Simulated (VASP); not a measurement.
# Ca3Y (Pm-3m) in VASP: notebook

Ca3Y is run at these levels: PBEsol; tasks: relaxation of cell and atoms.

Program: VASP 6.6.1. These are calculated values, not measurements. Logs are shortened: lines on timing, memory, paths and dates and some standing lists are left out, and cuts for length are marked.

**1. The cell of the first run**

Symmetry: Pm-3m, No. 221, cubic system. The conventional cell has a = 5.410 Å, b = 5.410 Å, c = 5.410 Å, α = 90.00°, β = 90.00°, γ = 90.00°. Y (site symmetry m-3m) has 12 Ca at 3.83 Å within 5.0 Å. Ca (site symmetry 4/mmm) has 4 Y at 3.83 Å and 8 Ca at 3.83 Å within 5.0 Å.

**2. Relaxation of cell and atoms, PBEsol**

INCAR

```
ALGO = Normal ; EDIFF = 1E-7
EDIFFG = -0.02 ; ENCUT = 600
GGA = PS ; IBRION = 2
ISIF = 3 ; ISMEAR = 1
LASPH = True ; LCHARG = False
LREAL = False ; LWAVE = False
NELM = 100 ; NSW = 80
PREC = Accurate ; SIGMA = 0.05
```

KPOINTS

```
k-points
0
Gamma
  3 3 3
```

POSCAR

```
Ca3Y
1.0
    5.4100000000      0.0000000000      0.0000000000
    0.0000000000      5.4100000000      0.0000000000
    0.0000000000      0.0000000000      5.4100000000
Y Ca
1 3
Direct
    0.0000000000      0.0000000000      0.0000000000
    0.0000000000      0.5000000000      0.5000000000
    0.5000000000      0.0000000000      0.5000000000
    0.5000000000      0.5000000000      0.0000000000
```

Potentials or basis: VASP PAW PBE potentials, release 64 (Y_sv, Ca_sv).

On the command line:

```
cat potpaw_PBE.64/Y_sv/POTCAR potpaw_PBE.64/Ca_sv/POTCAR > POTCAR
mpirun -np 1 vasp_std > vasp.out
```

OUTCAR:

```text
EDIFF = 1E-7
   EDIFFG = -0.02
   ENCUT = 600
   GGA = PS
   IBRION = 2
   ISIF = 3
   ISMEAR = 1
   LASPH = True
   LREAL = False
   NELM = 100
   NSW = 80
   PREC = Accurate

 ion  position               nearest neighbor table
   1  0.000  0.000  0.000-
   2  0.000  0.500  0.500-
   3  0.500  0.000  0.500-
   4  0.500  0.500  0.000-

  LATTYP: Found a simple cubic cell.
 ALAT       =     5.4100000000

  Lattice vectors:

 A1 = (   5.4100000000,   0.0000000000,   0.0000000000)
 A2 = (   0.0000000000,   5.4100000000,   0.0000000000)
 A3 = (   0.0000000000,   0.0000000000,   5.4100000000)

Analysis of symmetry for initial positions (statically):
=====================================================================
 Subroutine PRICEL returns:
 Original cell was already a primitive cell.

 Routine SETGRP: Setting up the symmetry group for a
 simple cubic supercell.

 Subroutine GETGRP returns: Found 48 space group operations
 (whereof 48 operations were pure point group operations)
 out of a pool of 48 trial point group operations.

The static configuration has the point symmetry O_h .

Analysis of symmetry for dynamics (positions and initial velocities):
=====================================================================
 Subroutine PRICEL returns:
 Original cell was already a primitive cell.

 Routine SETGRP: Setting up the symmetry group for a
 simple cubic supercell.

 Subroutine GETGRP returns: Found 48 space group operations
 (whereof 48 operations were pure point group operations)
 out of a pool of 48 trial point group operations.

The dynamic configuration has the point symmetry O_h .

 Subroutine INISYM returns: Found 48 space group operations
 (whereof 48 operations are pure point group operations),
 and found     1 'primitive' translations

----------------------------------------------------------------------------------------

                                     Primitive cell

  volume of cell :     158.3404

  direct lattice vectors                    reciprocal lattice vectors
     5.410000000  0.000000000  0.000000000     0.184842884  0.000000000  0.000000000
     0.000000000  5.410000000  0.000000000     0.000000000  0.184842884  0.000000000
     0.000000000  0.000000000  5.410000000     0.000000000  0.000000000  0.184842884

  length of vectors
     5.410000000  5.410000000  5.410000000     0.184842884  0.184842884  0.184842884

  position of ions in fractional coordinates (direct lattice)
     0.000000000  0.000000000  0.000000000
     0.000000000  0.500000000  0.500000000
     0.500000000  0.000000000  0.500000000
     0.500000000  0.500000000  0.000000000

  ion indices of the primitive-cell ions
   primitive index   ion index
                 1           1
                 2           2
                 3           3
                 4           4

----------------------------------------------------------------------------------------

 KPOINTS: k-points

Automatic generation of k-mesh.
 Grid dimensions read from file:
 generate k-points for:    3    3    3

 Generating k-lattice:

  Cartesian coordinates                     Fractional coordinates (reciprocal lattice)
     0.061614295  0.000000000  0.000000000     0.333333333  0.000000000  0.000000000
     0.000000000  0.061614295  0.000000000     0.000000000  0.333333333  0.000000000
     0.000000000  0.000000000  0.061614295     0.000000000  0.000000000  0.333333333

  Length of vectors
     0.061614295  0.061614295  0.061614295

  Shift w.r.t. Gamma in fractional coordinates (k-lattice)
     0.000000000  0.000000000  0.000000000

 Subroutine IBZKPT returns following result:
 ===========================================

 Found      4 irreducible k-points:

 Following reciprocal coordinates:
            Coordinates               Weight
  0.000000  0.000000  0.000000      1.000000
  0.333333  0.000000  0.000000      6.000000
  0.333333  0.333333  0.000000     12.000000
  0.333333  0.333333  0.333333      8.000000
   k-points           NKPTS =      4   k-points in BZ     NKDIM =      4   number of bands    NBANDS=     24
   number of dos      NEDOS =    301   number of ions     NIONS =      4
   total plane-waves  NPLWV = 110592
   dimension x,y,z NGX =    48 NGY =   48 NGZ =   48
   dimension x,y,z NGXF=    96 NGYF=   96 NGZF=   96
   ions per type =               1   3
   NGX,Y,Z   is equivalent  to a cutoff of  14.75, 14.75, 14.75 a.u.
   NGXF,Y,Z  is equivalent  to a cutoff of  29.50, 29.50, 29.50 a.u.
 SYSTEM =  unknown system
   PREC   = accura    normal or accurate (medium, high low for compatibility)
   ISTART =      0    job   : 0-new  1-cont  2-samecut
   ICHARG =      2    charge: 1-file 2-atom 10-const
   ISPIN  =      1    spin polarized calculation?
   LNONCOLLINEAR =      F non collinear calculations
   LSORBIT =      F    spin-orbit coupling
   LASPH  =      T    aspherical Exc in radial PAW
   ENCUT  =  600.0 eV  44.10 Ry    6.64 a.u.  10.81 10.81 10.81*2*pi/ulx,y,z
   NELM   =    100;   NELMIN=  2; NELMDL= -5     # of ELM steps
   EDIFF  = 0.1E-06   stopping-criterion for ELM
   LREAL  =      F    real-space projection
   EDIFFG = -.2E-01   stopping-criterion for IOM
   NSW    =     80    number of steps for IOM
   IBRION =      2    ionic relax: 0-MD 1-quasi-New 2-CG
   NFREE  =      1    steps in history (QN), initial steepest desc. (CG)
   ISIF   =      3    stress and relaxation
   ISYM   =      2    0-nonsym 1-usesym 2-fastsym
   POTIM  = 0.5000    time-step for ionic-motion
   TEBEG  =    0.0;   TEEND  =   0.0 temperature during run
   PSTRESS=    0.0 pullay stress
   NELECT =      41.0000    total number of electrons
   NUPDOWN=      -1.0000    fix difference up-down
   EMIN   =  10.00;   EMAX   =-10.00  energy-range for DOS
   EFERMI =   0.00;   METHOD = LEGACY
   ISMEAR =     1;   SIGMA  =   0.05  broadening in eV -4-tet -1-fermi 0-gaus
   EFERMI_NEDOS =   21; number of points for ismear=-14 and -15
   IALGO  =     38    algorithm
   IMIX   =      4    mixing-type and parameters
     AMIX     =   0.40;   BMIX     =  1.00
     AMIX_MAG =   1.60;   BMIX_MAG =  1.00
  volume/ion in A,a.u.               =      39.59       267.13
  Fermi-wavevector in a.u.,A,eV,Ry     =   1.043451  1.971837 14.813896  1.088791
  Thomas-Fermi vector in A             =   2.178161
   LORBIT       =      0    0 simple, 1 ext, 2 COOP (PROOUT), +10 PAW based schemes
   GGA     = PS    functional components
   LHFCALC =     F    Hartree Fock is set to
   AEXX    =    0.0000 exact exchange contribution
   IVDW    =     0    specifies the selected vdW correction
   LEPSILON=     F    determine dielectric tensor
   LRPA    =     F    only Hartree local field effects (RPA)
 conjugate gradient relaxation of ions
 non-spin polarized calculation
 Methfessel and Paxton  Order N= 1 SIGMA  =   0.05
  energy-cutoff  :      600.00
  volume of cell :      158.34
 maximum number of plane-waves:      5315
 NGX is ok and might be reduce to    48
   NGX = 21   NGY = 21   NGZ = 21

--------------------------------------- Ionic step        1  -------------------------------------------

 number of electron      40.9999994 magnetization

 Free energy of the ion-electron system (eV)
  ---------------------------------------------------
  ext. energy  EPLUGINS =         0.00000000
  ---------------------------------------------------
  free energy    TOTEN  =       -12.65926847 eV

  energy without entropy =      -12.65577853  energy(sigma->0) =      -12.65810516

------------------------ aborting loop because EDIFF is reached ----------------------------------------

  FORCE on cell =-STRESS in cart. coord.  units (eV):
  Direction    XX          YY          ZZ          XY          YZ          ZX
  --------------------------------------------------------------------------------------
  -------------------------------------------------------------------------------------
  Total       -0.9330441     -0.9330441     -0.9330441      0.0000000      0.0000000     -0.0000000
  in kB       -9.4410640     -9.4410640     -9.4410640      0.0000000      0.0000000     -0.0000000
  external PRESSURE =      -9.4410640 kB  Pullay stress =       0.0000000 kB

 VOLUME and BASIS-vectors are now :
 -----------------------------------------------------------------------------
  energy-cutoff  :      600.00
  volume of cell :      158.34
      direct lattice vectors                 reciprocal lattice vectors
     5.410000000  0.000000000  0.000000000     0.184842884  0.000000000  0.000000000
     0.000000000  5.410000000  0.000000000     0.000000000  0.184842884  0.000000000
     0.000000000  0.000000000  5.410000000     0.000000000  0.000000000  0.184842884

 POSITION                                       TOTAL-FORCE (eV/Angst)
 -----------------------------------------------------------------------------------
      0.00000      0.00000      0.00000         0.000000      0.000000      0.000000
      0.00000      2.70500      2.70500         0.000000      0.000000      0.000000
      2.70500      0.00000      2.70500         0.000000      0.000000      0.000000
      2.70500      2.70500      0.00000         0.000000      0.000000      0.000000
 -----------------------------------------------------------------------------------
    total drift:                                0.000000      0.000000     -0.000000

  FREE ENERGIE OF THE ION-ELECTRON SYSTEM (eV)
  ---------------------------------------------------
  free  energy   TOTEN  =       -12.6592684720 eV
[... 17 lines left out ...]
 VOLUME and BASIS-vectors are now :
 -----------------------------------------------------------------------------
  energy-cutoff  :      600.00
  volume of cell :      153.05
      direct lattice vectors                 reciprocal lattice vectors
     5.349120564 -0.000000000 -0.000000000     0.186946618 -0.000000000 -0.000000000
     0.000000000  5.349120564 -0.000000000     0.000000000  0.186946618 -0.000000000
     0.000000000  0.000000000  5.349120564     0.000000000  0.000000000  0.186946618

 POSITION                                       TOTAL-FORCE (eV/Angst)
 -----------------------------------------------------------------------------------
      0.00000      0.00000      0.00000        -0.000000     -0.000000      0.000000
      0.00000      2.67456      2.67456         0.000000      0.000000      0.000000
      2.67456      0.00000      2.67456         0.000000      0.000000      0.000000
      2.67456      2.67456     -0.00000        -0.000000     -0.000000      0.000000
 -----------------------------------------------------------------------------------
    total drift:                                0.000000      0.000000     -0.000000

  FREE ENERGIE OF THE ION-ELECTRON SYSTEM (eV)
  ---------------------------------------------------
  free  energy   TOTEN  =       -12.6775709127 eV

  energy  without entropy=      -12.6744685110  energy(sigma->0) =      -12.67653678

--------------------------------------- Ionic step        3  -------------------------------------------

 number of electron      41.0000002 magnetization

 Free energy of the ion-electron system (eV)
  ---------------------------------------------------
  ext. energy  EPLUGINS =         0.00000000
  ---------------------------------------------------
  free energy    TOTEN  =       -12.67797735 eV

  energy without entropy =      -12.67482645  energy(sigma->0) =      -12.67692705

 E-fermi :   2.3053     XC(G=0):  -8.3629

 val. band max:        2.2820588537   @ k =   0.3333   0.3333   0.3333
 cond. band min:       2.3606799284   @ k =   0.0000   0.0000   0.0000
 fundamental gap:      0.0786210746
 Fermi energy:         2.3052777106

 k-point     1 :       0.0000    0.0000    0.0000
  band No.  band energies     occupation
      1     -41.2780      2.00000
      2     -39.1412      2.00000
      3     -39.1186      2.00000
      4     -39.1186      2.00000
      5     -21.2393      2.00000
      6     -21.2393      2.00000
[... 16 lines left out ...]
     23       2.3607     -0.06602
     24       3.5440      0.00000

 k-point     2 :       0.3333    0.0000    0.0000
  band No.  band energies     occupation
      1     -41.2779      2.00000
      2     -39.1364      2.00000
      3     -39.1234      2.00000
      4     -39.1186      2.00000
      5     -21.2367      2.00000
      6     -21.2365      2.00000
[... 83 lines left out ...]
 VOLUME and BASIS-vectors are now :
 -----------------------------------------------------------------------------
  energy-cutoff  :      600.00
  volume of cell :      152.20
      direct lattice vectors                 reciprocal lattice vectors
     5.339159862 -0.000000000 -0.000000000     0.187295385 -0.000000000 -0.000000000
     0.000000000  5.339159862 -0.000000000     0.000000000  0.187295385 -0.000000000
     0.000000000  0.000000000  5.339159862     0.000000000  0.000000000  0.187295385

 POSITION                                       TOTAL-FORCE (eV/Angst)
 -----------------------------------------------------------------------------------
      0.00000      0.00000      0.00000        -0.000000     -0.000000      0.000000
      0.00000      2.66958      2.66958         0.000000      0.000000      0.000000
      2.66958      0.00000      2.66958         0.000000      0.000000      0.000000
      2.66958      2.66958     -0.00000        -0.000000     -0.000000      0.000000
 -----------------------------------------------------------------------------------
    total drift:                                0.000000      0.000000     -0.000000

  FREE ENERGIE OF THE ION-ELECTRON SYSTEM (eV)
  ---------------------------------------------------
  free  energy   TOTEN  =       -12.6779773459 eV

  energy  without entropy=      -12.6748264531  energy(sigma->0) =      -12.67692705

 reached required accuracy - stopping structural energy minimisation
```

Run time: 4.2 min. Hardware: 1 thread of Intel Xeon 8259CL, shared host; peak memory 0.35 GiB.

What came out:

```yaml
Free_energy: -12.6780 eV
Relaxed_volume: 38.05 Å³/atom
Relaxed_cell: a = 5.339 Å, b = 5.339 Å, c = 5.339 Å, α = 90.00°, β = 90.00°, γ = 90.00°
Space_group_after_relaxing_to_0.1_Å: Pm-3m (No. 221)
Energy_gained_by_relaxing: 4.7 meV/atom
Ionic_steps: 3
Pressure_after_relaxing: 0.0 GPa
Band_gap_on_the_k_mesh: zero (an odd number of electrons rules out a gap without spin polarisation)
```

Step by step:
```
step  energy change (eV)  largest force (eV/Å)  pressure (GPa)  volume (Å³)
   1              0.0000                0.0000           -0.94       158.34
   2             -0.0183                0.0000           -0.14       153.05
   3             -0.0187                0.0000           -0.01       152.20
```

Final structure:
```cif
data_structure
_symmetry_space_group_name_H-M 'P 1'
_symmetry_Int_Tables_number 1
_cell_length_a 5.3392
_cell_length_b 5.3392
_cell_length_c 5.3392
_cell_angle_alpha 90.000
_cell_angle_beta 90.000
_cell_angle_gamma 90.000
_cell_volume 152.20
loop_
_atom_site_label
_atom_site_type_symbol
_atom_site_fract_x
_atom_site_fract_y
_atom_site_fract_z
_atom_site_occupancy
Y1 Y 0.00000 0.00000 0.00000 1
Ca1 Ca 0.00000 0.50000 0.50000 1
Ca2 Ca 0.50000 0.00000 0.50000 1
Ca3 Ca 0.50000 0.50000 0.00000 1
```

Levels at points of the mesh, in eV from the Fermi level:
```
           k point  band 18  band 19  band 20  band 21  band 22  band 23
(0.00, 0.00, 0.00)    -0.97    -0.97    -0.62     0.06     0.06     0.06
```

Caveat: the k points lie up to 0.39 Å⁻¹ apart in the final cell, too coarse for converged energies and pressures of a metal; the PAW data sets were made with another functional, which shifts forces and pressure a little.

**3. Relaxation of cell and atoms, PBEsol**

This run uses another cell than the first one, of 37.96 Å³/atom.

INCAR

```
SYSTEM = Ca3Y
  ALGO = Normal
  EDIFF = 1E-6
  EDIFFG = -0.02
  ENCUT = 600
  GGA = PS
  IBRION = 2
  ISIF = 3
  ISMEAR = 1
  LASPH = .TRUE.
  LCHARG = .FALSE.
  LREAL = .FALSE.
  LWAVE = .FALSE.
  NELM = 100
  NSW = 80
  PREC = Accurate
  SIGMA = 0.05
```

KPOINTS

```
k-points
0
G
  4 4 4
  0 0 0
```

POSCAR

```
Ca3Y
1.0
    5.3349337479      0.0000000000      0.0000000000
    0.0000000000      5.3349337479      0.0000000000
    0.0000000000      0.0000000000      5.3349337479
Y Ca
1 3
Direct
    0.0000000000      0.0000000000      0.0000000000
    0.0000000000      0.5000000000      0.5000000000
    0.5000000000      0.0000000000      0.5000000000
    0.5000000000      0.5000000000      0.0000000000
```

Potentials or basis: VASP PAW PBE potentials, release 64 (Y_sv, Ca_sv).

On the command line:

```
cat potpaw_PBE.64/Y_sv/POTCAR potpaw_PBE.64/Ca_sv/POTCAR > POTCAR
mpirun -np 1 vasp_std > vasp.out
```

OUTCAR:

```text
SYSTEM = Ca3Y
   EDIFF = 1E-6
   EDIFFG = -0.02
   ENCUT = 600
   GGA = PS
   IBRION = 2
   ISIF = 3
   ISMEAR = 1
   LASPH = .TRUE.
   LREAL = .FALSE.
   NELM = 100
   NSW = 80
   PREC = Accurate

 ion  position               nearest neighbor table
   1  0.000  0.000  0.000-
   2  0.000  0.500  0.500-
   3  0.500  0.000  0.500-
   4  0.500  0.500  0.000-
[... 453 lines left out ...]

  FORCE on cell =-STRESS in cart. coord.  units (eV):
  Direction    XX          YY          ZZ          XY          YZ          ZX
  --------------------------------------------------------------------------------------
  -------------------------------------------------------------------------------------
  Total       -0.0388840     -0.0388840     -0.0388840      0.0000000      0.0000000     -0.0000000
  in kB       -0.4102929     -0.4102929     -0.4102929      0.0000000      0.0000000     -0.0000000
  external PRESSURE =      -0.4102929 kB  Pullay stress =       0.0000000 kB

 VOLUME and BASIS-vectors are now :
 -----------------------------------------------------------------------------
  energy-cutoff  :      600.00
  volume of cell :      151.84
      direct lattice vectors                 reciprocal lattice vectors
     5.334933748  0.000000000  0.000000000     0.187443752  0.000000000  0.000000000
     0.000000000  5.334933748  0.000000000     0.000000000  0.187443752  0.000000000
     0.000000000  0.000000000  5.334933748     0.000000000  0.000000000  0.187443752

 POSITION                                       TOTAL-FORCE (eV/Angst)
 -----------------------------------------------------------------------------------
      0.00000      0.00000      0.00000         0.000000      0.000000      0.000000
      0.00000      2.66747      2.66747         0.000000      0.000000      0.000000
      2.66747      0.00000      2.66747         0.000000      0.000000      0.000000
      2.66747      2.66747      0.00000         0.000000      0.000000      0.000000
 -----------------------------------------------------------------------------------
    total drift:                                0.000000      0.000000     -0.000000

  FREE ENERGIE OF THE ION-ELECTRON SYSTEM (eV)
  ---------------------------------------------------
  free  energy   TOTEN  =       -12.7033897780 eV

  energy  without entropy=      -12.7010957466  energy(sigma->0) =      -12.70262510

 reached required accuracy - stopping structural energy minimisation
```

Wall time 85 s (1 thread of Intel Xeon 8259CL, shared host); peak memory 0.35 GiB.

What came out:

| Quantity | Value |
| --- | --- |
| Free energy | -12.7034 eV |
| Pressure after relaxing | 0.0 GPa |
| Band gap on the k mesh | zero (an odd number of electrons rules out a gap without spin polarisation) |

Final structure:
```
Y Ca
1.0
     5.33493    0.00000    0.00000
     0.00000    5.33493    0.00000
     0.00000    0.00000    5.33493
Y Ca
1 3
Direct
  0.00000 0.00000 0.00000
  0.00000 0.50000 0.50000
  0.50000 0.00000 0.50000
  0.50000 0.50000 0.00000
```

Caveat: the relaxation stopped at its first step, so nothing moved; the highest band is partly filled, so the run has too few bands; the PAW data sets were made with another functional, which shifts forces and pressure a little.

The gap in the log of VASP goes by the Fermi energy; the results here count the filled bands.